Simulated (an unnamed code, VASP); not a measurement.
# Cross-check of HgF2 (1T-HgF2, 1 layer) between VASP and the unnamed code, part 2 of 2

Wanted: the spread between two codes on one cell, functional and k mesh. Of the first pair: The structure shown is the start of the unnamed-code relaxation below; VASP solves that cell, so the two are compared at the walk's first step.

VASP 6.6.1 and the unnamed code.

So far: Starting point; the unnamed code: relaxation, PBE.

### Step 3. VASP: single point, PBE, start cell, pair 1

Level of this step: VASP Kohn-Sham DFT of a periodic cell, PBE, VASP PAW PBE potentials, recommended; plane waves and PAW (F, Hg) (VASP).

The same cell, functional, mesh and smearing now go to VASP, with its own data sets.

Lines of VASP's logs that name or quote its potential files are left out.

INCAR

```
SYSTEM = HgF2
PREC = Accurate
ENCUT = 520
EDIFF = 1E-7
ISMEAR = -1
SIGMA = 0.05
LREAL = .FALSE.
LASPH = .TRUE.
NELM = 60
ALGO = Normal
ISIF = 2
LWAVE = .FALSE.
LCHARG = .FALSE.
LDIPOL = .TRUE.
IDIPOL = 3
DIPOL = 0.5 0.5 0.500
GGA = PE
NBANDS = 20
```

POSCAR

```
HgF2
1.0
    2.5681640000      0.0000000000      0.0000000000
   -1.2840820000      2.2240952651      0.0000000000
    0.0000000000      0.0000000000     17.1925758578
F Hg
2 1
Direct
    0.6666666667      0.3333333333      0.4362348064
    0.3333333333      0.6666666667      0.5637651936
    0.0000000000      0.0000000000      0.5000000000
```

KPOINTS

```
regular mesh
0
G
  12 12 1
  0 0 0
```

Potentials, in the order of the species: F and Hg (PBE family, release 64).

Launch:

```sh
mpirun -np 1 vasp_std > vasp.out
```

Numbers of over 12 decimals in the logs are rounded to 6 here.

The log of the run:

```text
[banner, memory and clock lines left out]
POSCAR found type information on POSCAR F Hg
 POSCAR found :  2 types and       3 ions
 LDA part: xc-table for (Slater+PW92), standard interpolation
 POSCAR, INCAR and KPOINTS ok, starting setup
 FFT: planning ... GRIDC
 FFT: planning ... GRID_SOFT
 FFT: planning ... GRID
 WAVECAR not read
 entering main loop
N       E                     dE             d eps       ncg     rms          rms(c)
DAV:   1     0.267184660255E+03    0.26718E+03   -0.13090E+04   760   0.113E+03
DAV:   2     0.231799888435E+02   -0.24400E+03   -0.23083E+03   884   0.318E+02
DAV:   3     0.600919952961E+01   -0.17171E+02   -0.17058E+02   952   0.937E+01
DAV:   4     0.583055443901E+01   -0.17865E+00   -0.17857E+00   876   0.992E+00
DAV:   5     0.582924543263E+01   -0.13090E-02   -0.13090E-02   872   0.775E-01    0.864E+01
DAV:   6     0.815135847335E+01    0.23221E+01   -0.58272E+00   912   0.305E+01    0.564E+01
DAV:   7     0.815100676748E+01   -0.35171E-03   -0.30030E+00   824   0.162E+01    0.377E+00
DAV:   8     0.827323098133E+01    0.12222E+00   -0.37065E-01   896   0.509E+00    0.129E+00
DAV:   9     0.827739984163E+01    0.41689E-02   -0.27440E-02   912   0.207E+00    0.966E-01
DAV:  10     0.827711678604E+01   -0.28306E-03   -0.23798E-03   860   0.706E-01    0.744E-01
DAV:  11     0.827698104490E+01   -0.13574E-03   -0.32589E-04   900   0.241E-01    0.430E-02
DAV:  12     0.827687386331E+01   -0.10718E-03   -0.15469E-04   860   0.104E-01    0.625E-02
DAV:  13     0.827668628318E+01   -0.18758E-03   -0.13226E-04   864   0.734E-02    0.453E-02
DAV:  14     0.827664288841E+01   -0.43395E-04   -0.28282E-05   820   0.353E-02    0.242E-02
DAV:  15     0.827664117251E+01   -0.17159E-05   -0.13943E-05   820   0.237E-02    0.728E-03
DAV:  16     0.827664345285E+01    0.22803E-05   -0.26132E-06   844   0.156E-02    0.100E-02
DAV:  17     0.827664794261E+01    0.44898E-05   -0.17011E-06   828   0.109E-02    0.216E-03
DAV:  18     0.827664823637E+01    0.29376E-06   -0.29575E-07   704   0.402E-03    0.415E-03
DAV:  19     0.827664530487E+01   -0.29315E-05   -0.21945E-07   664   0.210E-03    0.150E-03
DAV:  20     0.827664396162E+01   -0.13433E-05   -0.46199E-08   680   0.187E-03    0.710E-04
DAV:  21     0.827664300894E+01   -0.95267E-06   -0.24624E-08   676   0.111E-03    0.579E-04
DAV:  22     0.827664287907E+01   -0.12988E-06   -0.93480E-09   696   0.609E-04    0.235E-04
DAV:  23     0.827664285924E+01   -0.19831E-07   -0.52420E-10   660   0.180E-04
   1 F= 0.82766429E+01 E0= 0.82766430E+01  d E =-.211525E-06
```

Parts of OUTCAR (step 3):

```text
 ion  position               nearest neighbor table
   1  0.667  0.333  0.436-   3 1.84   3 1.84   3 1.84
   2  0.333  0.667  0.564-   3 1.84   3 1.84   3 1.84
   3  0.000  0.000  0.500-   1 1.84   2 1.84   1 1.84   2 1.84   1 1.84   2 1.84

----------------------------------------------------------------------------------------

  volume of cell :      98.2013

  direct lattice vectors                    reciprocal lattice vectors
     2.568164000  0.000000000  0.000000000     0.389383233  0.224810514  0.000000000
    -1.284082000  2.224095265  0.000000000     0.000000000  0.449621028  0.000000000
     0.000000000  0.000000000 17.192575858     0.000000000  0.000000000  0.058164641

 Following reciprocal coordinates:
            Coordinates               Weight
  0.000000  0.000000  0.000000      1.000000
  0.083333  0.000000  0.000000      6.000000
  0.166667  0.000000  0.000000      6.000000
  0.250000 -0.000000  0.000000      6.000000
  0.333333  0.000000  0.000000      6.000000
  0.416667 -0.000000  0.000000      6.000000
  0.500000 -0.000000  0.000000      3.000000
  0.083333  0.083333  0.000000      6.000000
  0.166667  0.083333  0.000000     12.000000
  0.250000  0.083333  0.000000     12.000000
  0.333333  0.083333  0.000000     12.000000
  0.416667  0.083333  0.000000     12.000000
  0.166667  0.166667  0.000000      6.000000
  0.250000  0.166667  0.000000     12.000000
  0.333333  0.166667  0.000000     12.000000
  0.416667  0.166667  0.000000      6.000000
  0.250000  0.250000  0.000000      6.000000
  0.333333  0.250000  0.000000     12.000000
  0.333333  0.333333  0.000000      2.000000
   k-points           NKPTS =     19   k-points in BZ     NKDIM =     19   number of bands    NBANDS=     20
   number of dos      NEDOS =    301   number of ions     NIONS =      3
   total plane-waves  NPLWV =  51200
   dimension x,y,z NGX =    20 NGY =   20 NGZ =  128
   dimension x,y,z NGXF=    40 NGYF=   40 NGZF=  256
[...]
band No.  band energies     occupation
      1     -29.6539      2.00000
      2     -29.1847      2.00000
      3     -14.9559      2.00000
      4     -13.6708      2.00000
      5     -13.2499      2.00000
      6     -12.7111      2.00000
      7     -10.9856      2.00000
      8      -9.2557      2.00000
      9      -8.4393      2.00000
     10      -6.9127      2.00000
     11      -6.0152      2.00000
     12      -2.9930      2.00000
     13      -2.5063      2.00000
     14       3.0675      0.00000
     15       5.2909      0.00000
     16       5.4472      0.00000
     17       6.4918      0.00000
     18       7.3584      0.00000
     19       9.0145      0.00000
     20       9.7983      0.00000

 k-point    11 :       0.3333    0.0833    0.0000
  band No.  band energies     occupation
      1     -29.6416      2.00000
      2     -28.8966      2.00000
      3     -15.4418      2.00000
      4     -13.8386      2.00000
      5     -13.1508      2.00000
      6     -12.1465      2.00000
      7     -10.6301      2.00000
      8      -9.7845      2.00000
      9      -8.4509      2.00000
     10      -6.8215      2.00000
     11      -5.9259      2.00000
     12      -2.5071      2.00000
     13      -2.2223      2.00000
     14       4.1677      0.00000
     15       6.7200      0.00000
     16       6.9531      0.00000
     17       8.0725      0.00000
     18       8.7691      0.00000
     19       9.8770      0.00000
     20      10.5355      0.00000

 k-point    12 :       0.4167    0.0833    0.0000
  band No.  band energies     occupation
      1     -29.7009      2.00000
      2     -28.6524      2.00000
      3     -15.8726      2.00000
      4     -13.6794      2.00000
      5     -13.2927      2.00000
      6     -11.7773      2.00000
      7     -10.3917      2.00000
      8      -9.8674      2.00000
      9      -8.5063      2.00000
     10      -6.8410      2.00000
     11      -5.8684      2.00000
     12      -2.1924      2.00000
     13      -1.9865      2.00000
     14       4.9673      0.00000
     15       7.4937      0.00000
     16       8.7706      0.00000
     17       9.0330      0.00000
     18      10.0619      0.00000
     19      10.6581      0.00000
     20      11.0777      0.00000

 k-point    13 :       0.1667    0.1667    0.0000
  band No.  band energies     occupation
      1     -29.6124      2.00000
      2     -29.2729      2.00000
      3     -14.5668      2.00000
      4     -13.7774      2.00000
      5     -13.6696      2.00000
      6     -11.9946      2.00000
      7     -11.8845      2.00000
      8      -9.1100      2.00000
      9      -8.0900      2.00000
     10      -7.0683      2.00000
     11      -6.0101      2.00000
     12      -2.8609      2.00000
     13      -2.8314      2.00000
     14       2.9518      0.00000
     15       5.1074      0.00000
     16       5.2636      0.00000
     17       6.2992      0.00000
     18       7.1742      0.00000
     19       8.8431      0.00000
     20       9.6078      0.00000

------------------------ aborting loop because EDIFF is reached ----------------------------------------

 vacuum level on the upper side and lower side of the slab       (xc-potential included)        -0.015        -0.015

  FORCE on cell =-STRESS in cart. coord.  units (eV):
  Direction    XX          YY          ZZ          XY          YZ          ZX
  --------------------------------------------------------------------------------------
  augment    67.08444    67.08453    70.81739     0.00008     0.00000    -0.00000
  -------------------------------------------------------------------------------------
  Total       60.3830147     60.3830147     48.0134061      0.0000000      0.0000000      0.0000000
  in kB      985.1634377    985.1634377    783.3502926      0.0000000      0.0000000      0.0000000
  external PRESSURE =     917.8923893 kB  Pullay stress =       0.0000000 kB

 VOLUME and BASIS-vectors are now :
 -----------------------------------------------------------------------------
  energy-cutoff  :      520.00
  volume of cell :       98.20
      direct lattice vectors                 reciprocal lattice vectors
     2.568164000  0.000000000  0.000000000     0.389383233  0.224810514  0.000000000
    -1.284082000  2.224095265  0.000000000     0.000000000  0.449621028  0.000000000
     0.000000000  0.000000000 17.192575858     0.000000000  0.000000000  0.058164641

 POSITION                                       TOTAL-FORCE (eV/Angst)
 -----------------------------------------------------------------------------------
      1.28408      0.74137      7.50000        -0.000000     -0.000000    -21.968691
     -0.00000      1.48273      9.69258         0.000000      0.000000     21.968691
      0.00000      0.00000      8.59629         0.000000      0.000000      0.000000
 -----------------------------------------------------------------------------------
    total drift:                               -0.000000      0.000000     -0.000000

  FREE ENERGIE OF THE ION-ELECTRON SYSTEM (eV)
  ---------------------------------------------------
  free  energy   TOTEN  =         8.2766428592 eV

  energy  without entropy=        8.2766430708  energy(sigma->0) =        8.27664297

 vacuum level on the upper side and lower side of the slab         3.104         3.104

[... 6 further parts left out ...]
```

### Step 4. Differences

Known differences besides the potentials themselves: the data sets hold 34 valence electrons in the unnamed code (on its default PAW (the set named soft_2) files) and 26 in VASP; the cutoff is 420 eV in the unnamed code and 520 eV in VASP. Total energies have different zeros and are not compared.

Forces (eV/Å; atoms numbered as in POSCAR):

| atom | unnamed code x, y, z | VASP x, y, z |
| --- | --- | --- |
| F1 | 0.000, 0.000, -20.482 | 0.000, 0.000, -21.969 |
| F2 | 0.000, 0.000, 20.482 | 0.000, 0.000, 21.969 |
| Hg3 | 0.000, 0.000, 0.000 | 0.000, 0.000, 0.000 |

The forces differ by 701 meV/Å r.m.s., which is 6.8 % of the r.m.s. force of 10.356 eV/Å (both taken over all components). Where the cell holds vacuum, a pressure given here is an average over it and none of the material.

### Step 5. The unnamed code: relaxation, PBE

This run makes the geometry at which the two programs are then compared.

The structure compared here is the end of the unnamed-code relaxation.

This is the run of step 2 again, met here at its other cell.

### Step 6. VASP: single point, PBE, cell relaxed in part, pair 2

The same cell, functional, mesh and smearing now go to VASP, with its own data sets.

INCAR

```
PREC     = Accurate       # precision mode
ENCUT    = 520            # plane-wave cutoff, eV
EDIFF    = 1E-6           # SCF threshold, eV
ISMEAR   = -1             # smearing method
SIGMA    = 0.05           # smearing width, eV
LREAL    = False          # projectors in reciprocal space
LASPH    = True           # aspherical terms in the spheres
NELM     = 100            # most SCF steps
ALGO     = Normal         # electronic algorithm
ISIF     = 2              # what is computed and relaxed
LWAVE    = False          # write WAVECAR
LCHARG   = False          # write CHGCAR
LDIPOL   = True         
IDIPOL   = 3            
DIPOL    = 0.5 0.5 0.500
GGA      = PE             # functional
NBANDS   = 20             # bands
```

POSCAR

```
HgF2
1.0
    3.6891387524      0.0000000000      0.0000000000
   -1.8445693762      3.1948878777      0.0000000000
    0.0000000000      0.0000000000     17.1925758578
F Hg
2 1
Direct
    0.6666666667      0.3333333333      0.4419101807
    0.3333333333      0.6666666667      0.5580905058
    0.0000000000      0.0000000000      0.4999993135
```

KPOINTS

```
regular mesh
0
Gamma
  12 12 1
```

Launch:

```sh
mpirun -np 1 vasp_std > vasp.out
```

The log of the run:

```text
[... set-up lines as in an earlier step ...]
 entering main loop
N       E                     dE             d eps       ncg     rms          rms(c)
DAV:   1     0.237844208474E+03    0.23784E+03   -0.10735E+04   760   0.102E+03
DAV:   2     0.132302522938E+02   -0.22461E+03   -0.21648E+03  1052   0.261E+02
DAV:   3    -0.952512069170E+01   -0.22755E+02   -0.22643E+02   880   0.968E+01
DAV:   4    -0.978780092375E+01   -0.26268E+00   -0.26255E+00   832   0.114E+01
[...]
DAV:  17    -0.781480780421E+01    0.31923E-05   -0.22152E-06   896   0.190E-02    0.421E-03
DAV:  18    -0.781480556356E+01    0.22407E-05   -0.71476E-07   640   0.551E-03    0.752E-03
DAV:  19    -0.781480596992E+01   -0.40636E-06   -0.25596E-07   712   0.633E-03
   1 F= -.78148060E+01 E0= -.78148060E+01  d E =-.122021E-08
```

OUTCAR, selected parts (step 6):

```text
 POSITION                                       TOTAL-FORCE (eV/Angst)
 -----------------------------------------------------------------------------------
      1.84457      1.06496      7.59757        -0.000000     -0.000000     -0.054336
     -0.00000      2.12993      9.59501         0.000000      0.000000      0.054336
      0.00000      0.00000      8.59628        -0.000000      0.000000      0.000000
 -----------------------------------------------------------------------------------
    total drift:                               -0.000000     -0.000000     -0.015450

  FREE ENERGIE OF THE ION-ELECTRON SYSTEM (eV)
  ---------------------------------------------------
  free  energy   TOTEN  =        -7.8148059699 eV

  energy  without entropy=       -7.8148059687  energy(sigma->0) =       -7.81480597
```

### Step 7. Comparison

What differs besides the data sets and the points named for the pairs above, as far as they apply: the data sets hold 34 valence electrons in the unnamed code (on its default PAW (the set named soft_2) files) and 26 in VASP; the unnamed code's pressure holds a Pulay correction, VASP's none. Total energies have different zeros and are not compared.

Compared:

| quantity | unnamed code | VASP | difference |
| --- | --- | --- | --- |
| pressure (GPa) | 0.01 | 0.11 | -0.10 |
| gap on the k mesh (eV) | 1.848 | 1.823 | +0.025 |

Forces (eV/Å; atoms numbered as in POSCAR):

| atom | unnamed code x, y, z | VASP x, y, z |
| --- | --- | --- |
| F1 | 0.000, 0.000, 0.000 | 0.000, 0.000, -0.054 |
| F2 | 0.000, 0.000, 0.000 | 0.000, 0.000, 0.054 |
| Hg3 | 0.000, 0.000, 0.000 | 0.000, 0.000, 0.000 |

The forces differ by 26 meV/Å r.m.s., where the r.m.s. force is 0.000 eV/Å in the unnamed code and 0.026 eV/Å in VASP: the atoms lie near their places of rest in the unnamed code, so a percentage would say little (all taken over all components). A gap on the mesh is an upper bound, since the band edges may lie between its points; neither run holds spin-orbit coupling, which can move the band edges of a compound of Hg. Where the cell holds vacuum, a pressure given here is an average over it and none of the material.

### Step 8. Results

* r.m.s. force difference (single point, PBE, start cell, pair 1): 6.8 % of the r.m.s. force
* r.m.s. force difference (single point, PBE, cell relaxed in part, pair 2): 26 meV/Å

What this shows: The r.m.s. force difference is 6.8 % of the r.m.s. force (single point, PBE, start cell, pair 1), beyond the 3 % picked in this series as the mark of a large difference. The data sets hold unlike numbers of valence electrons (34 in the unnamed code and 26 in VASP), so part of the differences may come from the potentials. What causes the difference of the single point, PBE, start cell, pair 1 pair stays open here. What causes the difference of the single point, PBE, cell relaxed in part, pair 2 pair stays open here. Such differences can come from data sets, numerical settings and the points named under the comparisons, not from the functional's error against experiment.

[Lines on the potential files, build, host, timing and source positions are cut from VASP's logs without a mark.]

[Logs are printed without paths, hosts, clocks, repeated set-up lines and the standing remarks that a program may print on its own settings, such as how far it seeks lower states.]

[Hosts, paths, dates, database ids (printed as entryN), source tags and the programs' standing remarks are cut or masked in the printed files.]

[VASP runs that did not converge can be left out without a line of their own.]
